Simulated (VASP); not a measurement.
# NO on Al(100): which site?, part 2 of 8

Which site of Al(100) does NO prefer, and what does it do to the work function?

VASP 6.6.1, plane waves and PAW; the level of theory is named at each step.

So far. Step 3 (The bulk reference, job self-consistent run, k-mesh …): The run ends at a pressure of -0.03 GPa.

## (4) Surface relaxation

Level of this step: PBE; plane waves and PAW (Al) (VASP).

System of this step: Al(100). The cell holds 16 atoms: 16 Al. Cell: a = 5.713 Å, b = 5.713 Å, c = 21.060 Å, α = 90.0°, β = 90.0°, γ = 90.0°. It derives from Al. 4 layers of fcc Al, cut at this functional's lattice. Vacuum lies along c.

The free atoms relax, while those held by selective dynamics keep their cut positions.

Contents of INCAR:

```
SYSTEM = Al
PREC = Normal
ENCUT = 440
EDIFF = 1E-05
NELM = 120
ISMEAR = 1
SIGMA = 0.15
LREAL = Auto
ALGO = Fast
GGA = PE
NBANDS = 40
LORBIT = 11
LWAVE = .FALSE.
LCHARG = .FALSE.
KPAR = 2
NCORE = 2
LASPH = .TRUE.
IBRION = 2
NSW = 40
ISIF = 2
EDIFFG = -0.03
POTIM = 0.4
MAXMIX = 40
IDIPOL = 3
LDIPOL = .TRUE.
DIPOL = 0.5 0.5 0.5
```

Contents of POSCAR:

```
Al
1.0
    5.7133105993      0.0000000000      0.0000000000
    0.0000000000      5.7133105993      0.0000000000
    0.0000000000      0.0000000000     21.0598810017
Al
16
Selective dynamics
Direct
    0.2500000000      0.2500000000      0.3561273700  F F F
    0.7500000000      0.2500000000      0.3561273700  F F F
    0.2500000000      0.7500000000      0.3561273700  F F F
    0.7500000000      0.7500000000      0.3561273700  F F F
    0.0000000000      0.0000000000      0.4520424600  F F F
    0.5000000000      0.0000000000      0.4520424600  F F F
    0.0000000000      0.5000000000      0.4520424600  F F F
    0.5000000000      0.5000000000      0.4520424600  F F F
    0.2500000000      0.2500000000      0.5479575400  T T T
    0.7500000000      0.2500000000      0.5479575400  T T T
    0.2500000000      0.7500000000      0.5479575400  T T T
    0.7500000000      0.7500000000      0.5479575400  T T T
    0.0000000000      0.0000000000      0.6438726300  T T T
    0.5000000000      0.0000000000      0.6438726300  T T T
    0.0000000000      0.5000000000      0.6438726300  T T T
    0.5000000000      0.5000000000      0.6438726300  T T T
```

Contents of KPOINTS:

```
Automatic mesh
0
Gamma
4 4 1
0 0 0
```

The projector-augmented-wave data sets are Al (PBE family, release 64).

Run with:

```
$ mpirun -np 4 vasp_std
```

Output:

```text
[banner, memory and clock lines left out]
running    4 mpi-ranks, on    1 nodes
 distrk:  each k-point on    2 cores,    2 groups
 distr:  one band on    2 cores,    1 groups

 POSCAR found type information on POSCAR Al
 POSCAR found :  1 types and      16 ions
 LDA part: xc-table for (Slater+PW92), standard interpolation
 POSCAR, INCAR and KPOINTS ok, starting setup
 FFT: planning ... GRIDC
 FFT: planning ... GRID_SOFT
 FFT: planning ... GRID
 WAVECAR not read
 entering main loop
       N       E                     dE             d eps       ncg     rms          rms(c)
DAV:   1     0.133318539143E+03    0.13332E+03   -0.13149E+04   480   0.753E+02
DAV:   2    -0.478447328978E+02   -0.18116E+03   -0.16913E+03   632   0.139E+02
DAV:   3    -0.580773245076E+02   -0.10233E+02   -0.98223E+01   616   0.313E+01
DAV:   4    -0.585098790666E+02   -0.43255E+00   -0.43105E+00   744   0.769E+00
DAV:   5    -0.585325440211E+02   -0.22665E-01   -0.22661E-01   736   0.169E+00    0.566E+00
RMM:   6    -0.562760025105E+02    0.22565E+01   -0.40374E+00   487   0.222E+00    0.308E+00
RMM:   7    -0.559966468944E+02    0.27936E+00   -0.77767E-01   492   0.187E+00    0.139E+00
RMM:   8    -0.559272510870E+02    0.69396E-01   -0.35118E-01   506   0.132E+00    0.420E-01
RMM:   9    -0.559343205777E+02   -0.70695E-02   -0.68136E-02   548   0.658E-01    0.283E-01
RMM:  10    -0.559275511524E+02    0.67694E-02   -0.60689E-03   539   0.291E-01    0.200E-01
RMM:  11    -0.559272062932E+02    0.34486E-03   -0.16733E-03   523   0.161E-01    0.101E-01
RMM:  12    -0.559277122595E+02   -0.50597E-03   -0.53536E-03   520   0.145E-01    0.407E-02
RMM:  13    -0.559282245979E+02   -0.51234E-03   -0.47121E-04   505   0.738E-02    0.253E-02
RMM:  14    -0.559287519055E+02   -0.52731E-03   -0.39694E-04   484   0.557E-02    0.160E-02
RMM:  15    -0.559288690388E+02   -0.11713E-03   -0.12674E-04   409   0.333E-02    0.923E-03
RMM:  16    -0.559292516130E+02   -0.38257E-03   -0.13652E-04   457   0.287E-02    0.102E-02
RMM:  17    -0.559293039911E+02   -0.52378E-04   -0.34295E-05   390   0.182E-02    0.610E-03
RMM:  18    -0.559296346537E+02   -0.33066E-03   -0.50299E-05   379   0.158E-02    0.399E-03
RMM:  19    -0.559297342554E+02   -0.99602E-04   -0.18151E-05   337   0.100E-02    0.190E-03
RMM:  20    -0.559297449345E+02   -0.10679E-04   -0.20758E-06   275   0.622E-03    0.990E-04
RMM:  21    -0.559297493479E+02   -0.44133E-05   -0.79607E-07   219   0.471E-03
   1 F= -.55929749E+02 E0= -.55923473E+02  d E =-.559297E+02
 curvature:   0.00 expect dE= 0.000E+00 dE for cont linesearch  0.000E+00
 trial: gam= 0.00000 g(F)=  0.233E-01 g(S)=  0.000E+00 ort = 0.000E+00 (trialstep = 0.100E+01)
 search vector abs. value=  0.233E-01
 bond charge predicted
       N       E                     dE             d eps       ncg     rms          rms(c)
DAV:   1    -0.559509830059E+02   -0.21238E-01   -0.10809E-01   560   0.128E+00    0.146E-01
RMM:   2    -0.559508392961E+02    0.14371E-03   -0.10117E-02   508   0.351E-01    0.261E-01
RMM:   3    -0.559502032302E+02    0.63607E-03   -0.44335E-03   503   0.186E-01    0.831E-02
RMM:   4    -0.559506619705E+02   -0.45874E-03   -0.14450E-03   509   0.115E-01    0.525E-02
RMM:   5    -0.559506740565E+02   -0.12086E-04   -0.20354E-04   555   0.571E-02    0.443E-02
RMM:   6    -0.559506123711E+02    0.61685E-04   -0.66080E-05   432   0.297E-02    0.708E-02
RMM:   7    -0.559505610278E+02    0.51343E-04   -0.25226E-04   488   0.354E-02    0.272E-02
RMM:   8    -0.559506105992E+02   -0.49571E-04   -0.40756E-05   411   0.200E-02    0.291E-02
RMM:   9    -0.559506081673E+02    0.24320E-05   -0.10735E-05   296   0.128E-02
   2 F= -.55950608E+02 E0= -.55944307E+02  d E =-.208588E-01
[...]
3 F= -.55973084E+02 E0= -.55967010E+02  d E =-.433350E-01
[...]
4 F= -.55963006E+02 E0= -.55958141E+02  d E =-.332562E-01
[...]
5 F= -.55977434E+02 E0= -.55971707E+02  d E =-.476843E-01
[...]
6 F= -.55977456E+02 E0= -.55971708E+02  d E =-.477065E-01
[...]
7 F= -.55979784E+02 E0= -.55974251E+02  d E =-.232783E-02
[...]
8 F= -.55984539E+02 E0= -.55979778E+02  d E =-.708304E-02
 curvature:  -4.59 expect dE=-0.210E-02 dE for cont linesearch -0.200E-02
 ZBRENT: increasing intervall
 opt :  16.0223  next Energy=   -55.987587 (dE=-0.101E-01)
 bond charge predicted
       N       E                     dE             d eps       ncg     rms          rms(c)
DAV:   1    -0.559858476667E+02   -0.13161E-02   -0.46118E-01   480   0.280E+00    0.199E-01
RMM:   2    -0.559867827297E+02   -0.93506E-03   -0.17904E-02   500   0.585E-01    0.179E-01
RMM:   3    -0.559873861572E+02   -0.60343E-03   -0.59769E-03   597   0.325E-01    0.148E-01
RMM:   4    -0.559874887685E+02   -0.10261E-03   -0.84093E-04   612   0.124E-01    0.883E-02
RMM:   5    -0.559875051050E+02   -0.16336E-04   -0.13163E-04   454   0.430E-02    0.107E-01
RMM:   6    -0.559875077945E+02   -0.26894E-05   -0.19324E-05   353   0.200E-02
   9 F= -.55987508E+02 E0= -.55984565E+02  d E =-.100520E-01
 curvature:  -6.98 expect dE=-0.228E-03 dE for cont linesearch -0.222E-03
 trial: gam= 0.00000 g(F)=  0.326E-04 g(S)=  0.000E+00 ort =-0.233E-03 (trialstep = 0.449E+01)
 search vector abs. value=  0.326E-04
 reached required accuracy - stopping structural energy minimisation
```

It took 1.7 min on 4 MPI ranks of Intel Xeon Platinum 8259CL at 2.50GHz (Skylake/Cascade Lake), shared host; peak memory 1 GiB; 6.9 min of CPU time.

Parts of OUTCAR (step 4):

```text
  LATTYP: Found a simple tetragonal cell.
 ALAT       =     5.7133105993
 C/A-ratio  =     3.6861081917

 Subroutine GETGRP returns: Found 16 space group operations
 (whereof  8 operations were pure point group operations)

The static configuration has the point symmetry C_4v.
 The point group associated with its full space group is D_4h.

 Found      6 irreducible k-points:

   k-points           NKPTS =      6   k-points in BZ     NKDIM =      6   number of bands    NBANDS=     40

   dimension x,y,z NGX =    30 NGY =   30 NGZ =  108
   dimension x,y,z NGXF=    60 NGYF=   60 NGZF=  216

   ENCUT  =  440.0 eV  32.34 Ry    5.69 a.u.   9.77  9.77 36.02*2*pi/ulx,y,z

   NELECT =      48.0000    total number of electrons

 dipolmoment           0.000000      0.000000     -0.002436 electrons x Angstroem

 E-fermi :   0.5741

 k-point     1 :       0.0000    0.0000    0.0000
  band No.  band energies     occupation
    ...
     23      -0.6062      2.00000
     24       0.5946      0.77092
     25       0.5946      0.77092
     26       0.6099      0.60865
     27       0.6099      0.60865
     28       0.8612     -0.02087
     29       0.8974     -0.00936
     30       1.3124     -0.00000
     31       1.3124     -0.00000
     32       2.0623     -0.00000
    ...

 k-point     2 :       0.2500    0.0000    0.0000
  band No.  band energies     occupation
    ...
     20      -1.3071      2.00000
     21      -1.1478      2.00000
     22       0.0873      2.00004
     23       0.1018      2.00008
     24       0.2268      2.00508
     25       0.8559     -0.02320
     26       0.8713     -0.01698
     27       0.9214     -0.00507
     28       1.1701     -0.00000
     29       1.2002     -0.00000
    ...

  Total       -4.5925162     -4.5925162      1.0668807      0.0000000      0.0000000     -0.0000000
  in kB      -10.7035957    -10.7035957      2.4865367      0.0000000      0.0000000     -0.0000000
  external PRESSURE =      -6.3068849 kB  Pullay stress =       0.0000000 kB

  energy-cutoff  :      440.00
  volume of cell :      687.43
      direct lattice vectors                 reciprocal lattice vectors
     5.713310599  0.000000000  0.000000000     0.175029868  0.000000000  0.000000000
     0.000000000  5.713310599  0.000000000     0.000000000  0.175029868  0.000000000
     0.000000000  0.000000000 21.059881002     0.000000000  0.000000000  0.047483649

 POSITION                                       TOTAL-FORCE (eV/Angst)
 -----------------------------------------------------------------------------------
      1.42833      1.42833      7.50000         0.000000      0.000000     -0.095526
      4.28498      1.42833      7.50000         0.000000      0.000000     -0.095526
      1.42833      4.28498      7.50000         0.000000      0.000000     -0.095526
      4.28498      4.28498      7.50000         0.000000      0.000000     -0.095526
      0.00000      0.00000      9.51996         0.000000      0.000000      0.075138
      2.85666      0.00000      9.51996         0.000000      0.000000      0.075138
      0.00000      2.85666      9.51996         0.000000      0.000000      0.075138
      2.85666      2.85666      9.51996         0.000000      0.000000      0.075138
      1.42833      1.42833     11.45039        -0.000000     -0.000000      0.008887
      4.28498      1.42833     11.45039         0.000000     -0.000000      0.008887
      1.42833      4.28498     11.45039         0.000000      0.000000      0.008887
      4.28498      4.28498     11.45039         0.000000     -0.000000      0.008887
      0.00000      5.71331     13.51753        -0.000000     -0.000000      0.011501
      2.85666      5.71331     13.51753        -0.000000     -0.000000      0.011501
      0.00000      2.85666     13.51753        -0.000000     -0.000000      0.011501
      2.85666      2.85666     13.51753        -0.000000     -0.000000      0.011501
 -----------------------------------------------------------------------------------
    total drift:                               -0.000000     -0.000000      0.014787

  FREE ENERGIE OF THE ION-ELECTRON SYSTEM (eV)
  ---------------------------------------------------
  free  energy   TOTEN  =       -55.9875077945 eV

  energy  without entropy=      -55.9786780675  energy(sigma->0) =      -55.98456455

 vacuum level on the upper side and lower side of the slab         4.686         4.727

 total charge
# of ion       s       p       d       tot
------------------------------------------
    1        0.469   0.295   0.000   0.764
    2        0.469   0.295   0.000   0.764
    3        0.469   0.295   0.000   0.764
    4        0.469   0.295   0.000   0.764
    5        0.425   0.349   0.000   0.775
    6        0.425   0.349   0.000   0.775
    7        0.425   0.349   0.000   0.775
    8        0.425   0.349   0.000   0.775
    9        0.426   0.346   0.000   0.772
   10        0.426   0.346   0.000   0.772
   11        0.426   0.346   0.000   0.772
   12        0.426   0.346   0.000   0.772
   13        0.470   0.291   0.000   0.761
   14        0.470   0.291   0.000   0.761
   15        0.470   0.291   0.000   0.761
   16        0.470   0.291   0.000   0.761
--------------------------------------------------
tot          7.160   5.125   0.000  12.285

[... 1 part as in an earlier step ...]

[... 7 further parts left out ...]
```

The run keeps the 8 symmetry operations of its start, so it cannot find a distortion of lower symmetry.

The steps of the relaxation:

```csv
step,energy less that of the first step (eV),largest force (eV/Å)
1,0.0000,0.3772
2,-0.0209,0.2954
3,-0.0433,0.1313
4,-0.0333,0.1814
5,-0.0477,0.1020
6,-0.0477,0.0978
7,-0.0500,0.0890
8,-0.0548,0.0522
9,-0.0578,0.0115
```

The atoms that moved most (Å):

```csv
atom,dx,dy,dz,length
Al12,0.000,0.000,-0.090,0.090
Al11,0.000,0.000,-0.090,0.090
Al10,0.000,0.000,-0.090,0.090
Al9,0.000,0.000,-0.090,0.090
Al16,0.000,0.000,-0.042,0.042
Al15,0.000,0.000,-0.042,0.042
Al14,0.000,0.000,-0.042,0.042
Al13,0.000,0.000,-0.042,0.042
```

Final coordinates:

```xyz
16
Lattice="5.7133 0.0000 0.0000 0.0000 5.7133 0.0000 0.0000 0.0000 21.0599" Properties=species:S:1:pos:R:3
Al    1.4283    1.4283    7.5000
Al    4.2850    1.4283    7.5000
Al    1.4283    4.2850    7.5000
Al    4.2850    4.2850    7.5000
Al    0.0000    0.0000    9.5200
Al    2.8567    0.0000    9.5200
Al    0.0000    2.8567    9.5200
Al    2.8567    2.8567    9.5200
Al    1.4283    1.4283   11.4504
Al    4.2850    1.4283   11.4504
Al    1.4283    4.2850   11.4504
Al    4.2850    4.2850   11.4504
Al    0.0000    0.0000   13.5175
Al    2.8567    0.0000   13.5175
Al    0.0000    2.8567   13.5175
Al    2.8567    2.8567   13.5175
```

Numbers from this step:

```
electronic cycles       : 66
electrons               : 48
free energy (TOTEN)     : -55.9875 eV
energy at zero smearing : -55.9846 eV
Fermi energy            : 0.5741 eV
dipole moment           : 0, 0, -0.002436 e·Å
```

The run ended after 9 ionic steps, 0.058 eV below its first step, once the forces on the free atoms met EDIFFG = -0.03.

[end of part 2 of 8]

[Lines on the potential files, build, host, timing and source positions are cut from VASP's logs without a mark.]

[Logs are printed without paths, hosts, clocks, repeated set-up lines and the standing remarks that a program may print on its own settings, such as how far it seeks lower states.]

[Hosts, paths, dates, database ids (printed as entryN), source tags and the programs' standing remarks are cut or masked in the printed files.]

[Runs that stopped without an error message from VASP are left out.]

[In band tables of VASP the shares of atoms and orbitals are scaled to a sum of 1 inside the atoms' spheres.]
